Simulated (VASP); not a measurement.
# Ag: surface energy and work function by face, part 3 of 4

Which face of Ag is cheapest, and which holds its electrons hardest?

VASP 6.6.1; PBE; plane waves and PAW (Ag).

So far. Step 4 (Surface relaxation, 7 atoms, face Ag(111)): The run ended after 2 ionic steps, 0.000 eV below its first step, once the forces on the free atoms met EDIFFG = -0.03. Step 5 (Potential and states of the slab, 7 atoms, face Ag(111)): The vacuum level lies 4.49 eV above the Fermi level at the upper face; both faces agree, as the slab has next to no dipole.

### 6. Relaxing the slab, 7 atoms, face Ag(100)

INCAR

```
SYSTEM = Ag
PREC = Normal
ENCUT = 320
EDIFF = 1E-05
NELM = 120
ISMEAR = 1
SIGMA = 0.15
LREAL = .FALSE.
ALGO = Fast
GGA = PE
NBANDS = 47
LASPH = .TRUE.
LORBIT = 11
LWAVE = .FALSE.
LCHARG = .FALSE.
KPAR = 4
IBRION = 2
NSW = 40
ISIF = 2
EDIFFG = -0.03
POTIM = 0.4
MAXMIX = 40
```

POSCAR

```
Ag
1.0
    2.9285399279      0.0000000000      0.0000000000
    0.0000000000      2.9285399279      0.0000000000
    0.0000000000      0.0000000000     27.4247426520
Ag
7
Direct
    0.0000000000      0.0000000000      0.2734756700
    0.5000000000      0.5000000000      0.3489837800
    0.0000000000      0.0000000000      0.4244918900
    0.5000000000      0.5000000000      0.5000000000
    0.0000000000      0.0000000000      0.5755081100
    0.5000000000      0.5000000000      0.6510162200
    0.0000000000      0.0000000000      0.7265243300
```

KPOINTS

```
Automatic mesh
0
Gamma
10 10 1
0 0 0
```

Potentials, in the order of the species: Ag (PBE family, release 64).

The run is started by

```
mpirun -np 4 vasp_std
```

What it wrote:

```text
[... set-up lines as in an earlier step ...]
 entering main loop
       N       E                     dE             d eps       ncg     rms          rms(c)
DAV:   1     0.383270839078E+03    0.38327E+03   -0.29003E+04  2030   0.100E+03
DAV:   2    -0.854703144661E+01   -0.39182E+03   -0.37106E+03  2183   0.263E+02
DAV:   3    -0.195686223855E+02   -0.11022E+02   -0.10864E+02  2206   0.459E+01
DAV:   4    -0.197013613873E+02   -0.13274E+00   -0.13269E+00  2294   0.503E+00
DAV:   5    -0.197038779043E+02   -0.25165E-02   -0.25163E-02  2287   0.674E-01    0.115E+01
RMM:   6    -0.182318678242E+02    0.14720E+01   -0.51592E+00  1974   0.121E+01    0.757E+00
RMM:   7    -0.182021009057E+02    0.29767E-01   -0.32178E-01  1982   0.224E+00    0.447E+00
RMM:   8    -0.182691460671E+02   -0.67045E-01   -0.14346E-01  1983   0.158E+00    0.127E+00
RMM:   9    -0.181797592251E+02    0.89387E-01   -0.58192E-02  1985   0.964E-01    0.178E-01
RMM:  10    -0.181794247697E+02    0.33446E-03   -0.27907E-03  1990   0.224E-01    0.600E-02
RMM:  11    -0.181794230067E+02    0.17630E-05   -0.42152E-04  1991   0.830E-02    0.378E-02
RMM:  12    -0.181794386650E+02   -0.15658E-04   -0.11536E-04  1842   0.467E-02    0.144E-02
RMM:  13    -0.181794828839E+02   -0.44219E-04   -0.32642E-05  1302   0.221E-02    0.914E-03
RMM:  14    -0.181795399864E+02   -0.57102E-04   -0.14450E-05  1211   0.130E-02    0.577E-03
RMM:  15    -0.181795788793E+02   -0.38893E-04   -0.73079E-06  1090   0.752E-03    0.204E-03
RMM:  16    -0.181795986837E+02   -0.19804E-04   -0.39201E-06   899   0.522E-03    0.145E-03
RMM:  17    -0.181796129498E+02   -0.14266E-04   -0.16311E-06   717   0.415E-03    0.822E-04
RMM:  18    -0.181796209713E+02   -0.80216E-05   -0.19904E-07   362   0.284E-03
   1 F= -.18179621E+02 E0= -.18178964E+02  d E =-.181796E+02
 curvature:   0.00 expect dE= 0.000E+00 dE for cont linesearch  0.000E+00
 trial: gam= 0.00000 g(F)=  0.113E-02 g(S)=  0.000E+00 ort = 0.000E+00 (trialstep = 0.100E+01)
 search vector abs. value=  0.113E-02
 bond charge predicted
       N       E                     dE             d eps       ncg     rms          rms(c)
DAV:   1    -0.181804961131E+02   -0.88316E-03   -0.30339E-01  2100   0.224E+00    0.368E-02
RMM:   2    -0.181806309006E+02   -0.13479E-03   -0.14093E-03  1982   0.249E-01    0.281E-02
RMM:   3    -0.181806420720E+02   -0.11171E-04   -0.14620E-04  1905   0.804E-02    0.129E-02
RMM:   4    -0.181806481642E+02   -0.60923E-05   -0.27225E-05  1219   0.317E-02
   2 F= -.18180648E+02 E0= -.18180005E+02  d E =-.102719E-02
[... from here on, the cycles between the ionic steps are left out ...]
   3 F= -.18181213E+02 E0= -.18180576E+02  d E =-.159160E-02
   4 F= -.18181991E+02 E0= -.18181369E+02  d E =-.236984E-02
   5 F= -.18182108E+02 E0= -.18181509E+02  d E =-.248749E-02
   6 F= -.18182214E+02 E0= -.18181599E+02  d E =-.259285E-02
   7 F= -.18182291E+02 E0= -.18181684E+02  d E =-.266961E-02
   8 F= -.18182294E+02 E0= -.18181685E+02  d E =-.267284E-02
   9 F= -.18182296E+02 E0= -.18181687E+02  d E =-.267454E-02
 curvature:  -0.62 expect dE=-0.104E-03 dE for cont linesearch -0.139E-05
 ZBRENT: accuracy reached
 trial: gam= 0.19169 g(F)=  0.167E-03 g(S)=  0.000E+00 ort =-0.502E-04 (trialstep = 0.173E+01)
 search vector abs. value=  0.190E-03
 bond charge predicted
       N       E                     dE             d eps       ncg     rms          rms(c)
DAV:   1    -0.181824677693E+02   -0.17439E-03   -0.15147E-01  1974   0.154E+00    0.255E-02
RMM:   2    -0.181825188007E+02   -0.51031E-04   -0.64443E-04  1962   0.165E-01    0.196E-02
RMM:   3    -0.181825408120E+02   -0.22011E-04   -0.84941E-05  1783   0.534E-02    0.235E-02
RMM:   4    -0.181825581352E+02   -0.17323E-04   -0.37779E-05  1467   0.318E-02    0.437E-02
RMM:   5    -0.181825964714E+02   -0.38336E-04   -0.49106E-05  1682   0.319E-02    0.636E-02
RMM:   6    -0.181825975131E+02   -0.10417E-05   -0.47509E-06  1071   0.121E-02
  10 F= -.18182598E+02 E0= -.18182030E+02  d E =-.301999E-03
 trial-energy change:   -0.000302  1 .order   -0.000237   -0.000273   -0.000200
 step:   6.4988(harm=  6.4988)  dis= 0.01231  next Energy=   -18.182807 (dE=-0.512E-03)
 reached required accuracy - stopping structural energy minimisation
```

Run time: 41 s. Hardware: 4 MPI ranks of Intel Xeon 6975P-C (Granite Rapids), shared host; peak memory 0.83 GiB.

OUTCAR, selected parts (step 6):

```text
   k-points           NKPTS =     21   k-points in BZ     NKDIM =     21   number of bands    NBANDS=     47

   ENCUT  =  320.0 eV  23.52 Ry    4.85 a.u.   4.27  4.27 40.00*2*pi/ulx,y,z

   NELECT =      77.0000    total number of electrons

 E-fermi :   2.1301

 k-point     1 :       0.0000    0.0000    0.0000
  band No.  band energies     occupation
    ...
     37      -0.8098      2.00000
     38      -0.6644      2.00000
     39      -0.6644      2.00000
     40      -0.2216      2.00000
     41       1.3310      2.00000
     42       2.8544     -0.00000
     43       3.6570     -0.00000
     44       6.1877      0.00000
     45       6.6360      0.00000
     46       7.5605      0.00000
    ...

  Total       -1.5710539     -1.5710539     -0.2970939      0.0000000      0.0000000     -0.0000000
  in kB      -10.7017996    -10.7017996     -2.0237620      0.0000000      0.0000000     -0.0000000
  external PRESSURE =      -7.8091204 kB  Pullay stress =       0.0000000 kB

 POSITION                                       TOTAL-FORCE (eV/Angst)
 -----------------------------------------------------------------------------------
      0.00000      2.92854      7.51140         0.000000     -0.000000     -0.011952
      1.46427      1.46427      9.55282        -0.000000      0.000000     -0.000867
      0.00000      0.00000     11.63223         0.000000     -0.000000     -0.029888
      1.46427      1.46427     13.71237         0.000000      0.000000      0.000000
      2.92854      0.00000     15.79251        -0.000000     -0.000000      0.029888
      1.46427      1.46427     17.87192         0.000000      0.000000      0.000867
      2.92854      2.92854     19.91334        -0.000000      0.000000      0.011952
 -----------------------------------------------------------------------------------
    total drift:                                0.000000      0.000000     -0.000000

  FREE ENERGIE OF THE ION-ELECTRON SYSTEM (eV)
  ---------------------------------------------------
  free  energy   TOTEN  =       -18.1825975131 eV

  energy  without entropy=      -18.1808939563  energy(sigma->0) =      -18.18202966

[... 1 part as in an earlier step ...]

[... 15 further parts left out ...]
```

CONTCAR:

```
Ag
   1.00000000000000
     2.9285399279000002    0.0000000000000000    0.0000000000000000
     0.0000000000000000    2.9285399279000002    0.0000000000000000
     0.0000000000000000    0.0000000000000000   27.4247426519999991
  Ag
     7
Direct
     0.0000000000000000    1.0000000000000000    0.2738913874747239
     0.5000000000000000    0.5000000000000000    0.3483285120029990
     0.0000000000000000    0.0000000000000000    0.4241508738573076
     0.5000000000000000    0.5000000000000000    0.5000000000000000
     1.0000000000000000    0.0000000000000000    0.5758491261426926
     0.5000000000000000    0.5000000000000000    0.6516714879970010
     1.0000000000000000    1.0000000000000000    0.7261086125252761
```

The run keeps the 16 symmetry operations of its start, so it cannot find a distortion of lower symmetry.

The steps of the relaxation:

| step | energy less that of the first step (eV) | largest force (eV/Å) |
| --- | --- | --- |
| 1 | 0.0000 | 0.0973 |
| 2 | -0.0010 | 0.0644 |
| 3 | -0.0016 | 0.0426 |
| 4 | -0.0024 | 0.0349 |
| 5 | -0.0025 | 0.0525 |
| 6 | -0.0026 | 0.0465 |
| 7 | -0.0027 | 0.0413 |
| 8 | -0.0027 | 0.0469 |
| 9 | -0.0027 | 0.0426 |
| 10 | -0.0030 | 0.0299 |

The atoms that moved most (Å):

| atom | dx | dy | dz | length |
| --- | --- | --- | --- | --- |
| Ag2 | 0.000 | 0.000 | -0.018 | 0.018 |
| Ag6 | 0.000 | 0.000 | 0.018 | 0.018 |
| Ag7 | 0.000 | 0.000 | -0.011 | 0.011 |
| Ag1 | 0.000 | 0.000 | 0.011 | 0.011 |
| Ag5 | 0.000 | 0.000 | 0.009 | 0.009 |
| Ag3 | 0.000 | 0.000 | -0.009 | 0.009 |

The relaxed structure:

```xyz
7
Lattice="2.9285 0.0000 0.0000 0.0000 2.9285 0.0000 0.0000 0.0000 27.4247" Properties=species:S:1:pos:R:3
Ag    0.0000    0.0000    7.5114
Ag    1.4643    1.4643    9.5528
Ag    0.0000    0.0000   11.6322
Ag    1.4643    1.4643   13.7124
Ag    0.0000    0.0000   15.7925
Ag    1.4643    1.4643   17.8719
Ag    0.0000    0.0000   19.9133
```

Numbers from this step:

* electronic cycles: 54
* free energy (TOTEN): -18.18 eV
* energy at zero smearing: -18.18 eV
* Fermi energy: 2.130 eV

The run ended after 10 ionic steps, 0.003 eV below its first step, once the forces on the free atoms met EDIFFG = -0.03.

### 7. Potential and states of the slab, 7 atoms, face Ag(100)

INCAR

```
SYSTEM = Ag
PREC = Normal
ENCUT = 320
EDIFF = 1E-06
NELM = 120
ISMEAR = 1
SIGMA = 0.15
LREAL = .FALSE.
ALGO = Fast
GGA = PE
NBANDS = 47
LASPH = .TRUE.
LORBIT = 11
LWAVE = .FALSE.
LCHARG = .TRUE.
KPAR = 4
IDIPOL = 3
LDIPOL = .TRUE.
DIPOL = 0.5 0.5 0.5
LVHAR = .TRUE.
LVACPOTAV = .TRUE.
NEDOS = 1500
```

POSCAR

```
Ag
1.0
    2.9285399279      0.0000000000      0.0000000000
    0.0000000000      2.9285399279      0.0000000000
    0.0000000000      0.0000000000     27.4247426520
Ag
7
Direct
    0.0000000000      0.0000000000      0.2738913875
    0.5000000000      0.5000000000      0.3483285120
    0.0000000000      0.0000000000      0.4241508739
    0.5000000000      0.5000000000      0.5000000000
    0.0000000000      0.0000000000      0.5758491261
    0.5000000000      0.5000000000      0.6516714880
    0.0000000000      0.0000000000      0.7261086125
```

KPOINTS is that of step 6.

The run is started by

```
mpirun -np 4 vasp_std
```

What it wrote:

```text
[... set-up lines as in an earlier step ...]
 entering main loop
       N       E                     dE             d eps       ncg     rms          rms(c)
DAV:   1     0.383193759248E+03    0.38319E+03   -0.29011E+04  2038   0.100E+03
DAV:   2    -0.860486637901E+01   -0.39180E+03   -0.37105E+03  2176   0.263E+02
DAV:   3    -0.195755690602E+02   -0.10971E+02   -0.10816E+02  2227   0.458E+01
DAV:   4    -0.197100913075E+02   -0.13452E+00   -0.13448E+00  2294   0.505E+00
DAV:   5    -0.197126634625E+02   -0.25722E-02   -0.25720E-02  2267   0.681E-01    0.115E+01
RMM:   6    -0.182362129628E+02    0.14765E+01   -0.51665E+00  2007   0.122E+01    0.760E+00
RMM:   7    -0.182072085211E+02    0.29004E-01   -0.32866E-01  2039   0.227E+00    0.448E+00
RMM:   8    -0.182896288148E+02   -0.82420E-01   -0.16523E-01  2219   0.167E+00    0.135E+00
RMM:   9    -0.181827547056E+02    0.10687E+00   -0.69168E-02  2209   0.104E+00    0.179E-01
RMM:  10    -0.181823248137E+02    0.42989E-03   -0.31654E-03  2161   0.235E-01    0.618E-02
RMM:  11    -0.181823230884E+02    0.17252E-05   -0.47906E-04  2190   0.887E-02    0.378E-02
RMM:  12    -0.181823387754E+02   -0.15687E-04   -0.12505E-04  2200   0.484E-02    0.162E-02
RMM:  13    -0.181823826690E+02   -0.43894E-04   -0.35717E-05  2175   0.234E-02    0.929E-03
RMM:  14    -0.181824354648E+02   -0.52796E-04   -0.14133E-05  1973   0.132E-02    0.551E-03
RMM:  15    -0.181824794565E+02   -0.43992E-04   -0.87747E-06  1743   0.836E-03    0.214E-03
RMM:  16    -0.181824973920E+02   -0.17935E-04   -0.32400E-06  1505   0.472E-03    0.141E-03
RMM:  17    -0.181825101845E+02   -0.12792E-04   -0.16548E-06  1428   0.322E-03    0.920E-04
RMM:  18    -0.181825207941E+02   -0.10610E-04   -0.43373E-07  1307   0.210E-03    0.791E-04
RMM:  19    -0.181825299434E+02   -0.91492E-05   -0.17685E-07   874   0.137E-03    0.343E-04
RMM:  20    -0.181825325128E+02   -0.25694E-05   -0.61515E-08   662   0.112E-03    0.217E-04
RMM:  21    -0.181825335675E+02   -0.10548E-05   -0.47912E-08   642   0.104E-03    0.144E-04
RMM:  22    -0.181825336138E+02   -0.46234E-07   -0.14411E-09   313   0.779E-04
 [... a notice as in an earlier step ...]

   1 F= -.18182534E+02 E0= -.18181962E+02  d E =-.171373E-02
```

Elapsed: 14 s, on 4 MPI ranks; peak memory 0.79 GiB.

From OUTCAR (step 7):

```text
   NELECT =      77.0000    total number of electrons

 E-fermi :   2.1306

 k-point     1 :       0.0000    0.0000    0.0000
  band No.  band energies     occupation
    ...
     37      -0.8099      2.00000
     38      -0.6644      2.00000
     39      -0.6644      2.00000
     40      -0.2207      2.00000
     41       1.3321      2.00000
     42       2.8542     -0.00000
     43       3.6570     -0.00000
     44       6.1839      0.00000
     45       6.6336      0.00000
     46       7.5588      0.00000
    ...

  Total       -1.5923530     -1.5923530     -0.2985298      0.0000000     -0.0000000     -0.0000000
  in kB      -10.8468859    -10.8468859     -2.0335431      0.0000000     -0.0000000     -0.0000000
  external PRESSURE =      -7.9091050 kB  Pullay stress =       0.0000000 kB

 POSITION                                       TOTAL-FORCE (eV/Angst)
 -----------------------------------------------------------------------------------
      0.00000      0.00000      7.51140        -0.000000     -0.000000     -0.013731
      1.46427      1.46427      9.55282        -0.000000     -0.000000      0.002368
      0.00000      0.00000     11.63223         0.000000     -0.000000     -0.028419
      1.46427      1.46427     13.71237         0.000000     -0.000000      0.000000
      0.00000      0.00000     15.79251         0.000000     -0.000000      0.028419
      1.46427      1.46427     17.87192         0.000000      0.000000     -0.002368
      0.00000      0.00000     19.91334         0.000000     -0.000000      0.013731
 -----------------------------------------------------------------------------------
    total drift:                                0.000000     -0.000000      0.000000

  FREE ENERGIE OF THE ION-ELECTRON SYSTEM (eV)
  ---------------------------------------------------
  free  energy   TOTEN  =       -18.1825336138 eV

  energy  without entropy=      -18.1808198851  energy(sigma->0) =      -18.18196237

 vacuum level on the upper side and lower side of the slab         6.431         6.431

[... 8 parts as in an earlier step ...]

[... 10 further parts left out ...]
```

This step gave:

```yaml
electronic_cycles: 22
fermi_energy: 2.131 eV
vacuum_levels: 6.474, 6.474 eV
work_functions_of_the_upper_and_lower_face: 4.344, 4.344 eV
```

The planar average of the electrostatic potential oscillates, so the rows of the table below give means over windows of 2.06 Å about each position, cut where the curve ends. Its maxima inside the range that stand out by 2 % of the span (Å: eV): 8.6: -0.537, 10.6: -0.182, 12.7: -0.164, 14.7: -0.164, 16.8: -0.182, 18.9: -0.537. Its minima: 7.5: -14.4, 9.6: -14.6, 11.7: -14.5, 13.7: -14.6, 15.8: -14.5, 17.8: -14.6, 19.9: -14.4.

Zero at the Fermi level. Planar average of the electrostatic potential against height; means over each step:

| height (Å) | planar average of the electrostatic potential (eV) |
| --- | --- |
| 1.03 | 4.34 |
| 3.09 | 4.34 |
| 5.15 | 4.10 |
| 7.21 | -6.98 |
| 9.27 | -7.97 |
| 11.33 | -7.82 |
| 13.39 | -7.86 |
| 15.45 | -7.82 |
| 17.51 | -7.85 |
| 19.57 | -7.85 |
| 21.63 | 2.96 |
| 23.69 | 4.34 |
| 25.75 | 4.34 |

Density of states in the PAW spheres, an atom over height of the layer and energy from the Fermi level.

Values in states/eV, 22 rows by 7 columns, each cell a mean:
```
0.20 0.17 0.15 0.15 0.15 0.17 0.20
0.12 0.17 0.17 0.18 0.17 0.17 0.12
0.23 0.25 0.28 0.27 0.28 0.25 0.23
0.12 0.10 0.12 0.12 0.12 0.10 0.12
0.13 0.14 0.14 0.13 0.14 0.14 0.13
0.18 0.18 0.17 0.18 0.17 0.18 0.18
0.17 0.21 0.22 0.21 0.22 0.21 0.17
0.20 0.17 0.16 0.17 0.16 0.17 0.20
1.33 1.35 1.48 1.30 1.48 1.35 1.33
3.99 3.81 3.28 3.34 3.28 3.81 3.99
4.51 2.70 3.07 2.86 3.07 2.70 4.51
3.83 2.21 2.88 2.89 2.88 2.21 3.83
3.50 3.21 3.36 3.31 3.36 3.21 3.50
2.43 2.70 3.07 2.90 3.07 2.70 2.43
2.21 2.71 1.94 2.40 1.94 2.71 2.21
1.59 3.29 2.59 2.66 2.59 3.29 1.59
0.43 1.75 2.01 2.03 2.01 1.75 0.43
0.04 0.14 0.16 0.17 0.16 0.14 0.04
0.02 0.07 0.06 0.05 0.06 0.07 0.02
0.01 0.03 0.04 0.05 0.04 0.03 0.01
0.00 0.00 0.00 0.00 0.00 0.00 0.00
0.00 0.00 0.00 0.00 0.00 0.00 0.00
```
Columns: height of the layer (Å) from 7.5 to 19.9; rows upwards: energy from the Fermi level (eV) from -7.9 to 0.5.

Valence density in the ca plane at fractional y = 0.000, with atoms of Ag within 0.2 Å of it. It is the smooth field of the valence electrons, not physical close to the nuclei.

Ten steps, logarithmic in the rise over the least value, from '0' (0.0 e/Å³) to '9' (7.1 e/Å³), each cell a mean:
```
21112479985321123689864211235899742000000000
22222357764222223467753222224677531000000000
22222234432222222344432222223444321000000000
22222222322222222223222222222232210000000000
22222223332222222233322222222333210000000000
22222346653222222456542222223566421000000000
22122468875221123588863211235788641000000000
21112479986321124699974211236899742000000000
```
Columns run along c (16.0 Å, from fractional 0.33 to 0.91 of the cell), rows up along a (2.9 Å). Atoms in or near the plane, at fractional coordinates: Ag at (0.42, 0.00), Ag at (0.58, 0.00), Ag at (0.73, 0.00).

The map of layer states is cut here 0.5 eV above the Fermi level, so it leaves out the states above that.

The vacuum level lies 4.34 eV above the Fermi level at the upper face; both faces agree, as the slab has next to no dipole.

The program found no field-free point at its default tolerance, and its printed vacuum level lies off the flat part of the planar average, by -0.04 eV at the upper face; the levels here are read from the flat part.

On this mesh the fine structure of the density of states is sampling noise, and high empty states may be cut by the number of bands.

(Continued in part 4 of 4.)

[Lines on the potential files, build, host, timing and source positions are cut from VASP's logs without a mark.]

[Logs are printed without paths, hosts, clocks, repeated set-up lines and the standing remarks that a program may print on its own settings, such as how far it seeks lower states.]

[Hosts, paths, dates, database ids (printed as entryN), source tags and the programs' standing remarks are cut or masked in the printed files.]

[Runs that stopped without an error message from VASP are left out.]

[In band tables of VASP the shares of atoms and orbitals are scaled to a sum of 1 inside the atoms' spheres.]
